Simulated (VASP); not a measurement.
VASP runs on AlNi$_{3}$ share one base input (PBEsol GGA, plane waves, VASP's PBE PAW potentials (set 64)) and change the settings named in each case.

**INCAR**
```
SYSTEM = AlNi3
PREC = Accurate
ENCUT = 300
EDIFF = 1E-6
NELM = 100
ALGO = Normal
LREAL = .FALSE.
LASPH = .TRUE.
ISMEAR = 0
SIGMA = 0.136
GGA = PS
LMAXMIX = 4
LWAVE = .FALSE.
LCHARG = .FALSE.
ISIF = 2
ISPIN = 2
LORBIT = 11
LDIPOL = .TRUE.
IDIPOL = 3
DIPOL = 0.5 0.5 0.5
```

**KPOINTS**
```
K-points
0
Gamma
7 5 1
```

### POSCAR
```
AlNi3
1
    3.4878200000     0.0000000000     0.0000000000
    0.0000000000     4.9325220000     0.0000000000
    0.0000000000     0.0000000000    16.2279000000
Al Ni
3 9
Direct
  0.0000000000   0.6250000000   0.3848620000
  0.0000000000   0.1250000000   0.5383750000
  0.0000000000   0.6250000000   0.6918890000
  0.5000000000   0.3750000000   0.3081110000
  0.0000000000   0.1250000000   0.3848620000
  0.5000000000   0.8750000000   0.3081110000
  0.5000000000   0.8750000000   0.4616190000
  0.0000000000   0.6250000000   0.5383750000
  0.5000000000   0.3750000000   0.4616190000
  0.5000000000   0.3750000000   0.6151320000
  0.0000000000   0.1250000000   0.6918890000
  0.5000000000   0.8750000000   0.6151320000
```

POTCAR, in this order: Al Ni (PBE.64 set). Program: vasp_std. The INCAR's line for the spin-polarised start is left out here.

```tsv
change	E(σ→0) (eV/atom)	largest force (eV/Å)	moment (μB)	−TS (eV)
base run	-5.5964	0.635	2.10	-0.1204
ISPIN removed, the spin start removed	-5.5927	0.641	-	-0.1612
another spin-polarised start	-5.5927	0.641	-0.01	-0.1612
another spin-polarised start	-5.5964	0.635	2.10	-0.1204
another spin-polarised start	-5.5964	0.635	2.10	-0.1204
another spin-polarised start	-5.5964	0.635	2.10	-0.1204
another spin-polarised start	-5.5927	0.642	0.00	-0.1612
another spin-polarised start	-5.5927	0.642	0.00	-0.1612
another spin-polarised start	-5.5927	0.642	0.00	-0.1612
GGA_COMPAT = .FALSE., ISPIN removed, LNONCOLLINEAR = .TRUE., another spin-polarised start, program vasp_ncl	-5.5965	0.635	-	-0.1201
```
 Energies of different potentials or functionals have different zeros.  The cell holds a wide vacuum, so values per volume refer to the whole cell. The base run starts from parallel moments of 2 μB on each Ni and none on Al. The seven rows marked only "another spin-polarised start" begin, in order, from parallel Ni moments of 0.1, 0.5 and 3 μB and then from four patterns of opposed Ni moments of ±2 μB. The non-collinear run starts from 2 μB on each Ni, along x.

The cell is a sheet with vacuum, built from a database entry that may be metastable or hypothetical.
